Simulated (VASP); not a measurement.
## What spin-orbit coupling changes in LaPt

Aim: run bands, DOS and a relaxation of LaPt twice, without and with spin-orbit coupling. All runs use PBEsol. The start is a computed cell from the Materials Project.

Method: PBEsol; plane waves and PAW (La, Pt), in the first sound run; inputs show where later runs differ, in VASP 6.6.1.

**1. Starting point**

The structure is orthorhombic, space group Cmcm (No. 63). The conventional cell has a = 3.985 Å, b = 11.166 Å, c = 4.546 Å, α = 90.00°, β = 90.00°, γ = 90.00°. Nearest to La lie 7 Pt at 3.05 to 3.22 Å. Nearest to Pt lie 7 La at 3.05 to 3.22 Å and 2 Pt at 3.05 Å. Farther neighbours are not listed.

Structure file:

```
La Pt
1.0
     1.99251   -5.58291    0.00000
     1.99251    5.58291    0.00000
     0.00000    0.00000    4.54631
La Pt
2 2
Direct
  0.86438 0.13562 0.75000
  0.13562 0.86438 0.25000
  0.59120 0.40880 0.75000
  0.40880 0.59120 0.25000
```

**2. Reference run**

A single point gives energy, forces and stress at these settings. PBEsol restores the gradient expansion of exchange and is tuned for the cells of solids.

INCAR reads:

```
SYSTEM = LaPt
PREC = Accurate
ENCUT = 400
EDIFF = 1E-06
NELM = 100
ISMEAR = -1
SIGMA = 0.05
LREAL = .FALSE.
ALGO = Normal
GGA = PS
NBANDS = 27
LASPH = .TRUE.
LORBIT = 11
LWAVE = .FALSE.
LCHARG = .FALSE.
KPAR = 4
ISIF = 2
```

POSCAR reads:

```
LaPt
1.0
    1.9925069700     -5.5829149300      0.0000000000
    1.9925069700      5.5829149300      0.0000000000
    0.0000000000      0.0000000000      4.5463146600
La Pt
2 2
Direct
    0.8643817200      0.1356182800      0.7500000000
    0.1356182800      0.8643817200      0.2500000000
    0.5911960200      0.4088039800      0.7500000000
    0.4088039800      0.5911960200      0.2500000000
```

KPOINTS reads:

```
Automatic mesh
0
Gamma
7 7 6
0 0 0
```

PAW data sets: La and Pt (PBE family, release 64).

Started as:

```sh
mpirun -np 4 vasp_std
```

The program printed:

```text
[banner, memory and clock lines left out]
running    4 mpi-ranks, on    1 nodes
 distrk:  each k-point on    1 cores,    4 groups
 distr:  one band on    1 cores,    1 groups

 POSCAR found type information on POSCAR LaPt
 POSCAR found :  2 types and       4 ions
|                                                                             |
|               ----> ADVICE to this user running VASP <----                  |
|                                                                             |
|     You enforced a specific xc type in the INCAR file but a different       |
|     [... a line on the potential file left out ...]
|     I HOPE YOU KNOW WHAT YOU ARE DOING!                                     |
|                                                                             |

 LDA part: xc-table for (Slater+PW92), standard interpolation
 POSCAR, INCAR and KPOINTS ok, starting setup
 FFT: planning ... GRIDC
 FFT: planning ... GRID_SOFT
 FFT: planning ... GRID
 WAVECAR not read
 entering main loop
       N       E                     dE             d eps       ncg     rms          rms(c)
DAV:   1     0.384688764407E+03    0.38469E+03   -0.13942E+04  3472   0.185E+03
DAV:   2     0.730644910159E+02   -0.31162E+03   -0.30269E+03  4368   0.328E+02
DAV:   3    -0.151470149846E+02   -0.88212E+02   -0.85837E+02  5875   0.150E+02
DAV:   4    -0.292152462603E+02   -0.14068E+02   -0.13147E+02  6544   0.691E+01
DAV:   5    -0.302708549508E+02   -0.10556E+01   -0.10440E+01  5880   0.190E+01    0.103E+01
DAV:   6    -0.296567843948E+02    0.61407E+00   -0.24146E+01  6608   0.270E+01    0.424E+00
DAV:   7    -0.290779512254E+02    0.57883E+00   -0.43231E+00  6098   0.141E+01    0.236E+00
DAV:   8    -0.290671417505E+02    0.10809E-01   -0.77625E-01  6192   0.529E+00    0.126E+00
DAV:   9    -0.290351905617E+02    0.31951E-01   -0.21347E-01  6440   0.321E+00    0.203E-01
DAV:  10    -0.290354337170E+02   -0.24316E-03   -0.83720E-03  6256   0.655E-01    0.715E-02
DAV:  11    -0.290354843782E+02   -0.50661E-04   -0.34436E-04  6504   0.141E-01    0.404E-02
DAV:  12    -0.290354890154E+02   -0.46373E-05   -0.54873E-05  6072   0.519E-02    0.837E-03
DAV:  13    -0.290354880055E+02    0.10099E-05   -0.10364E-05  4808   0.223E-02    0.230E-03
DAV:  14    -0.290354879120E+02    0.93536E-07   -0.53110E-07  3000   0.107E-02
   1 F= -.29035488E+02 E0= -.29023543E+02  d E =-.238906E-01
```

The job ended after 94 s (4 MPI ranks of AMD EPYC 7R43, shared host; peak memory 1 GiB; 6.2 min of CPU time).

The logs omit lines about the potential files and the build; timing stands in the text.

From OUTCAR (step 2):

```text
ion  position               nearest neighbor table
   1  0.864  0.136  0.750-   3 3.05   4 3.06   4 3.06   4 3.06   4 3.06   3 3.22   3 3.22
   2  0.136  0.864  0.250-   4 3.05   3 3.06   3 3.06   3 3.06   3 3.06   4 3.22   4 3.22
   3  0.591  0.409  0.750-   1 3.05   4 3.05   4 3.05   2 3.06   2 3.06   2 3.06   2 3.06   1 3.22
                             1 3.22
   4  0.409  0.591  0.250-   2 3.05   3 3.05   3 3.05   1 3.06   1 3.06   1 3.06   1 3.06   2 3.22
                             2 3.22

  LATTYP: Found a base centered orthorhombic cell.
 ALAT       =     3.9850139400
 B/A-ratio  =     2.8019550316
 C/A-ratio  =     1.1408528875

 Subroutine GETGRP returns: Found  8 space group operations
 (whereof  4 operations were pure point group operations)

The static configuration has the point symmetry C_2h.
 The point group associated with its full space group is D_2h.

 Found     64 irreducible k-points:

   k-points           NKPTS =     64   k-points in BZ     NKDIM =     64   number of bands    NBANDS=     27

   dimension x,y,z NGX =    40 NGY =   40 NGZ =   30
   dimension x,y,z NGXF=    80 NGYF=   80 NGZF=   60

   ENCUT  =  400.0 eV  29.40 Ry    5.42 a.u.   9.67  9.67  7.41*2*pi/ulx,y,z

   NELECT =      42.0000    total number of electrons

 k-points in reciprocal lattice and weights: Automatic mesh
   0.00000000  0.00000000  0.00000000       0.003
   0.14285714  0.00000000  0.00000000       0.014
   0.28571429  0.00000000  0.00000000       0.014
   0.42857143  0.00000000  0.00000000       0.014
   0.14285714  0.14285714  0.00000000       0.007
   0.28571429  0.14285714  0.00000000       0.014
   0.42857143  0.14285714  0.00000000       0.014
  -0.42857143  0.14285714  0.00000000       0.014
  -0.28571429  0.14285714  0.00000000       0.014
[...]
0.42857143  0.42857143  0.50000000       0.007
  -0.42857143  0.42857143  0.50000000       0.007

 average (electrostatic) potential at core
       1 -94.8397       2 -94.8397       3 -64.7313       4 -64.7313

 E-fermi :   8.9595

 k-point     1 :       0.0000    0.0000    0.0000
  band No.  band energies     occupation
    ...
     16       5.7532      2.00000
     17       6.3616      2.00000
     18       6.4814      2.00000
     19       6.6406      2.00000
     20       6.9261      2.00000
     21      10.1421      0.00000
     22      10.2385      0.00000
     23      10.5275      0.00000
     24      10.6840      0.00000
     25      10.7982      0.00000
    ...

 k-point     2 :       0.1429    0.0000    0.0000
  band No.  band energies     occupation
    ...
     16       5.8425      2.00000
     17       6.3905      2.00000
     18       6.4437      2.00000
     19       6.7432      2.00000
     20       6.8762      2.00000
     21       9.1497      0.04354
     22       9.9844      0.00000
     23      10.5069      0.00000
     24      10.5766      0.00000
     25      10.9570      0.00000
    ...

 k-point     3 :       0.2857    0.0000    0.0000
  band No.  band energies     occupation
    ...
     17       6.1947      2.00000
     18       6.5808      2.00000
     19       6.7501      2.00000
     20       7.0575      2.00000
     21       8.2247      2.00000
     22       9.5284      0.00002
     23       9.5679      0.00001
     24      10.5746      0.00000
     25      10.6819      0.00000
     26      10.8867      0.00000
    ...

  Total       -2.1965271     -2.2213164     -2.2828475      0.0000000     -0.0000000      0.0000000
  in kB      -34.7933940    -35.1860620    -36.1607252      0.0000000     -0.0000000      0.0000000
  external PRESSURE =     -35.3800604 kB  Pullay stress =       0.0000000 kB

  energy-cutoff  :      400.00
  volume of cell :      101.15
      direct lattice vectors                 reciprocal lattice vectors
     1.992506970 -5.582914930  0.000000000     0.250940151 -0.089558950  0.000000000
     1.992506970  5.582914930  0.000000000     0.250940151  0.089558950  0.000000000
     0.000000000  0.000000000  4.546314660     0.000000000  0.000000000  0.219958378

 POSITION                                       TOTAL-FORCE (eV/Angst)
 -----------------------------------------------------------------------------------
      1.99251     -4.06862      3.40974         0.000000     -0.106034     -0.000000
      1.99251      4.06862      1.13658         0.000000      0.106034     -0.000000
      1.99251     -1.01828      3.40974         0.000000      0.033363      0.000000
      1.99251      1.01828      1.13658         0.000000     -0.033363      0.000000
 -----------------------------------------------------------------------------------
    total drift:                               -0.000000     -0.000000     -0.000000

  FREE ENERGIE OF THE ION-ELECTRON SYSTEM (eV)
  ---------------------------------------------------
  free  energy   TOTEN  =       -29.0354879120 eV

  energy  without entropy=      -29.0115973597  energy(sigma->0) =      -29.02354264

 total charge
# of ion       s       p       d       f       tot
--------------------------------------------------
    1        2.078   5.594   0.746   0.160   8.578
    2        2.078   5.594   0.746   0.160   8.578
    3        0.840   0.309   8.112   0.000   9.261
    4        0.840   0.309   8.112   0.000   9.261
--------------------------------------------------
tot          5.836  11.805  17.717   0.320  35.679

[... 3 further parts left out ...]
```

The k-mesh is coarse for a metal. The PAW data sets were made with PBE, which is usual practice but a small mismatch for other functionals. At this level the cell is under a tension of 3.5 GPa, so at these settings it is away from equilibrium.

Numbers from this step:

```
SCF cycles              : 14
electrons               : 42
bands                   : 27
irreducible k-points    : 64
symmetry operations     : 8
free energy (TOTEN)     : -29.04 eV
energy at zero smearing : -29.02 eV
Fermi energy            : 8.960 eV
pressure                : -3.538 GPa
metallic                : yes
```

Force by atom:

| atom | x (eV/Å) | y (eV/Å) | z (eV/Å) | size |
| --- | --- | --- | --- | --- |
| La1 | 0.000 | -0.106 | 0.000 | 0.106 |
| La2 | 0.000 | 0.106 | 0.000 | 0.106 |
| Pt3 | 0.000 | 0.033 | 0.000 | 0.033 |
| Pt4 | 0.000 | -0.033 | 0.000 | 0.033 |

The pressure is -3.54 GPa and the largest force 0.106 eV/Å, so the cell is not at a minimum at these settings.

**3. Band structure (PBEsol)**

Levels along the symmetry lines show where the bands peak and cross; KPOINTS_OPT computes them in the converged potential.

Edit INCAR of step 2 so:

```diff
@@ -10,3 +10,3 @@
 GGA = PS
-NBANDS = 27
+NBANDS = 35
 LASPH = .TRUE.
@@ -16,2 +16 @@
 KPAR = 4
-ISIF = 2
```

POSCAR is that of step 2.

KPOINTS is that of step 2.

KPOINTS_OPT reads:

```
Line mode
16
Line-mode
Reciprocal
  0.00000000   0.00000000   0.00000000 GAMMA
  0.28184327   0.28184327   0.00000000 X

  0.28184327   0.28184327   0.00000000 X
  0.00000000   0.50000000   0.00000000 S

  0.00000000   0.50000000   0.00000000 S
  0.00000000   0.50000000   0.50000000 R

  0.00000000   0.50000000   0.50000000 R
  0.28184327   0.28184327   0.50000000 A

  0.28184327   0.28184327   0.50000000 A
  0.00000000   0.00000000   0.50000000 Z

  0.00000000   0.00000000   0.50000000 Z
  0.00000000   0.00000000   0.00000000 GAMMA

  0.00000000   0.00000000   0.00000000 GAMMA
 -0.50000000   0.50000000   0.00000000 Y

 -0.50000000   0.50000000   0.00000000 Y
 -0.28184327   0.71815673   0.00000000 X1

 -0.28184327   0.71815673   0.00000000 X1
 -0.28184327   0.71815673   0.50000000 A1

 -0.28184327   0.71815673   0.50000000 A1
 -0.50000000   0.50000000   0.50000000 T

 -0.50000000   0.50000000   0.50000000 T
 -0.50000000   0.50000000   0.00000000 Y

  0.00000000   0.00000000   0.50000000 Z
 -0.50000000   0.50000000   0.50000000 T
```

Started as:

```sh
mpirun -np 4 vasp_std
```

The program printed:

```text
[banner, memory and clock lines left out]
running    4 mpi-ranks, on    1 nodes
 distrk:  each k-point on    1 cores,    4 groups
 distr:  one band on    1 cores,    1 groups

 POSCAR found type information on POSCAR LaPt
 POSCAR found :  2 types and       4 ions
 [... a notice as in an earlier step ...]

 LDA part: xc-table for (Slater+PW92), standard interpolation
 POSCAR, INCAR and KPOINTS ok, starting setup
 FFT: planning ... GRIDC
 FFT: planning ... GRID_SOFT
 FFT: planning ... GRID
 WAVECAR not read
 entering main loop
       N       E                     dE             d eps       ncg     rms          rms(c)
DAV:   1     0.370389285993E+03    0.37039E+03   -0.13200E+04  4720   0.143E+03
DAV:   2     0.488874614454E+02   -0.32150E+03   -0.28401E+03  5146   0.265E+02
DAV:   3    -0.217629072221E+02   -0.70650E+02   -0.63692E+02  5953   0.130E+02
DAV:   4    -0.298180241299E+02   -0.80551E+01   -0.77973E+01  8372   0.514E+01
DAV:   5    -0.303106181144E+02   -0.49259E+00   -0.49019E+00  8044   0.111E+01    0.102E+01
DAV:   6    -0.296550075394E+02    0.65561E+00   -0.17433E+01  8679   0.201E+01    0.421E+00
DAV:   7    -0.290794447756E+02    0.57556E+00   -0.35036E+00  7864   0.101E+01    0.236E+00
DAV:   8    -0.290608403731E+02    0.18604E-01   -0.55545E-01  7880   0.350E+00    0.116E+00
DAV:   9    -0.290353115132E+02    0.25529E-01   -0.13156E-01  8632   0.218E+00    0.190E-01
DAV:  10    -0.290354483774E+02   -0.13686E-03   -0.57885E-03  7784   0.376E-01    0.630E-02
DAV:  11    -0.290354855696E+02   -0.37192E-04   -0.29922E-04  8341   0.962E-02    0.337E-02
DAV:  12    -0.290354880533E+02   -0.24836E-05   -0.29773E-05  7392   0.302E-02    0.500E-03
DAV:  13    -0.290354880403E+02    0.13005E-07   -0.26879E-06  5970   0.125E-02
   1 F= -.29035488E+02 E0= -.29023543E+02  d E =-.238895E-01
 Start KPOINTS_OPT (optional k-point list driver)
k-point batch [1-64\192]
       N       E                     dE             ncg
DAV:   1     0.250702180647E+05   -0.38763E+05     4656
DAV:   2     0.365361681784E+04   -0.21417E+05     5169
DAV:   3    -0.110349026169E+04   -0.47571E+04     5985
DAV:   4    -0.158957605975E+04   -0.48609E+03     8354
DAV:   5    -0.161943626659E+04   -0.29860E+02     8002
DAV:   6    -0.162252237466E+04   -0.30861E+01     8344
DAV:   7    -0.162269429867E+04   -0.17192E+00     7792
DAV:   8    -0.162271888558E+04   -0.24587E-01     8328
DAV:   9    -0.162272036979E+04   -0.14842E-02     8040
DAV:  10    -0.162272057094E+04   -0.20115E-03     7856
DAV:  11    -0.162272058400E+04   -0.13056E-04     5408
DAV:  12    -0.162272058504E+04   -0.10440E-05     4448
DAV:  13    -0.162272058549E+04   -0.45133E-06     4352
[...]
k-point batch [129-192\192]
       N       E                     dE             ncg
DAV:   1     0.249926611285E+05   -0.35593E+05     4736
DAV:   2     0.363520841728E+04   -0.21357E+05     5182
DAV:   3    -0.122715265181E+04   -0.48624E+04     6080
DAV:   4    -0.167016935410E+04   -0.44302E+03     8201
DAV:   5    -0.169851193220E+04   -0.28343E+02     8167
DAV:   6    -0.170117177577E+04   -0.26598E+01     8154
DAV:   7    -0.170132823859E+04   -0.15646E+00     8088
DAV:   8    -0.170134590720E+04   -0.17669E-01     8256
DAV:   9    -0.170134690509E+04   -0.99789E-03     8280
DAV:  10    -0.170134702017E+04   -0.11508E-03     7672
DAV:  11    -0.170134702747E+04   -0.73033E-05     5712
DAV:  12    -0.170134702805E+04   -0.57423E-06     4544
```

Run time: 6.1 min. Hardware: 4 MPI ranks; peak memory 1.3 GiB; 24 min of CPU time.

From OUTCAR (step 3):

```text
 Found     64 irreducible k-points:

   k-points           NKPTS =     64   k-points in BZ     NKDIM =     64   number of bands    NBANDS=     35

   NELECT =      42.0000    total number of electrons

 E-fermi :   8.9595

 k-point     1 :       0.0000    0.0000    0.0000
  band No.  band energies     occupation
    ...
     16       5.7531      2.00000
     17       6.3614      2.00000
     18       6.4813      2.00000
     19       6.6406      2.00000
     20       6.9260      2.00000
     21      10.1422      0.00000
     22      10.2386      0.00000
     23      10.5276      0.00000
     24      10.6842      0.00000
     25      10.7983      0.00000
    ...

 k-point     2 :       0.1429    0.0000    0.0000
  band No.  band energies     occupation
    ...
     16       5.8424      2.00000
     17       6.3904      2.00000
     18       6.4435      2.00000
     19       6.7432      2.00000
     20       6.8760      2.00000
     21       9.1497      0.04353
     22       9.9844      0.00000
     23      10.5070      0.00000
     24      10.5767      0.00000
     25      10.9562      0.00000
    ...

  Total       -2.1959492     -2.2223455     -2.2836918      0.0000000     -0.0000000      0.0000000
  in kB      -34.7842402    -35.2023631    -36.1741002      0.0000000     -0.0000000      0.0000000
  external PRESSURE =     -35.3869012 kB  Pullay stress =       0.0000000 kB

 POSITION                                       TOTAL-FORCE (eV/Angst)
 -----------------------------------------------------------------------------------
      1.99251     -4.06862      3.40974         0.000000     -0.106217      0.000000
      1.99251      4.06862      1.13658         0.000000      0.106217      0.000000
      1.99251     -1.01828      3.40974         0.000000      0.032917      0.000000
      1.99251      1.01828      1.13658         0.000000     -0.032917     -0.000000
 -----------------------------------------------------------------------------------
    total drift:                               -0.000000     -0.000000     -0.000000

  FREE ENERGIE OF THE ION-ELECTRON SYSTEM (eV)
  ---------------------------------------------------
  free  energy   TOTEN  =       -29.0354880403 eV

  energy  without entropy=      -29.0115985310  energy(sigma->0) =      -29.02354329

[... 9 parts as in an earlier step ...]

[... 5 further parts left out ...]
```

Spin-orbit coupling is off here; with elements this heavy it splits and shifts levels by tenths of an eV or more.

This step gave:

```yaml
scf_cycles: 13
bands: 35
pressure: -3.539 GPa
```

Electronic bands along the path, in eV, zero at the Fermi level; # counts the bands kept:

| point | #10 | #11 | #12 | #13 | #14 | #15 | #16 | #17 |
| --- | --- | --- | --- | --- | --- | --- | --- | --- |
| Γ | -2.48 | -2.32 | -2.03 | 1.18 | 1.28 | 1.57 | 1.72 | 1.84 |
| 0.47 of the way | -2.44 | -2.18 | -2.00 | -0.86 | 0.59 | 0.94 | 1.62 | 1.96 |
| X | -2.27 | -2.24 | -1.15 | -1.07 | -0.57 | -0.48 | 0.68 | 1.80 |
| 0.53 of the way | -2.33 | -2.28 | -1.62 | -0.80 | -0.57 | -0.50 | 0.56 | 1.63 |
| S | -2.35 | -2.34 | -1.83 | -0.78 | -0.45 | -0.37 | 0.37 | 1.52 |
| 0.53 of the way | -2.46 | -2.26 | -1.82 | -0.11 | -0.11 | 0.04 | 1.35 | 1.54 |
| R | -2.40 | -2.14 | -2.14 | 0.73 | 0.73 | 1.07 | 1.07 | 1.47 |
| 0.53 of the way | -2.41 | -2.18 | -2.18 | 0.37 | 0.37 | 1.33 | 1.33 | 1.54 |
| A | -2.45 | -2.22 | -2.22 | 0.15 | 0.15 | 1.40 | 1.40 | 1.63 |
| 0.53 of the way | -2.71 | -2.28 | -2.28 | 0.50 | 0.50 | 0.93 | 0.93 | 1.47 |
| Z | -2.59 | -2.13 | -2.13 | 0.00 | 0.00 | 0.90 | 0.90 | 1.44 |
| 0.47 of the way | -2.63 | -2.57 | -1.88 | 0.09 | 1.03 | 1.30 | 1.30 | 1.46 |
| Γ | -2.48 | -2.32 | -2.03 | 1.18 | 1.28 | 1.57 | 1.72 | 1.84 |
| 0.47 of the way | -2.49 | -2.24 | -2.14 | 0.76 | 1.22 | 1.51 | 1.79 | 1.88 |
| Y | -2.45 | -2.31 | -2.30 | 0.19 | 1.13 | 1.21 | 1.76 | 2.05 |
| 0.47 of the way | -2.26 | -2.22 | -1.90 | 0.16 | 0.35 | 1.16 | 1.60 | 1.72 |
| X1 | -2.27 | -2.24 | -1.15 | -1.07 | -0.57 | -0.48 | 0.68 | 1.80 |
| 0.47 of the way | -2.34 | -2.24 | -1.94 | -1.02 | -0.13 | 0.72 | 0.90 | 1.80 |
| A1 | -2.45 | -2.22 | -2.22 | 0.15 | 0.15 | 1.40 | 1.40 | 1.63 |
| 0.53 of the way | -2.60 | -2.10 | -2.10 | -0.91 | -0.91 | 1.60 | 1.60 | 1.89 |
| T | -2.57 | -2.53 | -2.53 | -0.92 | -0.92 | 1.50 | 1.50 | 1.69 |
| 0.47 of the way | -2.62 | -2.52 | -2.26 | -0.57 | -0.15 | 1.50 | 1.79 | 1.92 |
| Y | -2.45 | -2.31 | -2.30 | 0.19 | 1.13 | 1.21 | 1.76 | 2.05 |
| jump to Z | -2.59 | -2.13 | -2.13 | 0.00 | 0.00 | 0.90 | 0.90 | 1.44 |
| 0.53 of the way | -2.57 | -2.28 | -2.28 | -0.41 | -0.41 | 1.24 | 1.24 | 1.39 |
| T | -2.57 | -2.53 | -2.53 | -0.92 | -0.92 | 1.50 | 1.50 | 1.69 |

Of the projections kept (La, Pt), the largest for each band there; the rest of the weight can lie on other orbitals:

| point | #10 | #11 | #12 | #13 | #14 | #15 | #16 | #17 |
| --- | --- | --- | --- | --- | --- | --- | --- | --- |
| Γ | Pt 0.97 | Pt 0.80 | Pt 0.96 | La 0.64 | La 0.73 | La 0.77 | La 0.83 | La 0.83 |
| X | Pt 0.95 | Pt 0.96 | Pt 0.75 | Pt 0.68 | La 0.65 | La 0.52 | La 0.66 | La 0.94 |
| S | Pt 0.94 | Pt 0.94 | Pt 0.72 | La 0.51 | La 0.62 | Pt 0.61 | La 0.56 | La 0.75 |
| R | Pt 0.96 | Pt 0.90 | Pt 0.90 | La 0.56 | La 0.56 | La 0.59 | La 0.59 | La 0.72 |
| A | Pt 0.97 | Pt 0.83 | Pt 0.83 | La 0.53 | La 0.53 | La 0.67 | La 0.67 | La 0.73 |
| Z | Pt 0.95 | Pt 0.88 | Pt 0.88 | La 0.53 | La 0.53 | La 0.72 | La 0.72 | La 0.66 |

Force by atom:

| atom | x (eV/Å) | y (eV/Å) | z (eV/Å) | size |
| --- | --- | --- | --- | --- |
| La1 | 0.000 | -0.106 | 0.000 | 0.106 |
| La2 | 0.000 | 0.106 | 0.000 | 0.106 |
| Pt3 | 0.000 | 0.033 | 0.000 | 0.033 |
| Pt4 | 0.000 | -0.033 | 0.000 | 0.033 |

There is no gap at this level.

(Continued in part 2 of 3.)

[Lines on the potential files, build, host, timing and source positions are cut from VASP's logs without a mark.]

[Logs are printed without paths, hosts, clocks, repeated set-up lines and the standing remarks that a program may print on its own settings, such as how far it seeks lower states.]

[Hosts, paths, dates, database ids (printed as entryN), source tags and the programs' standing remarks are cut or masked in the printed files.]

[A measured line is paired with the nearest computed mode of its activity, which favours agreement.]

[In band tables of VASP the shares of atoms and orbitals are scaled to a sum of 1 inside the atoms' spheres.]
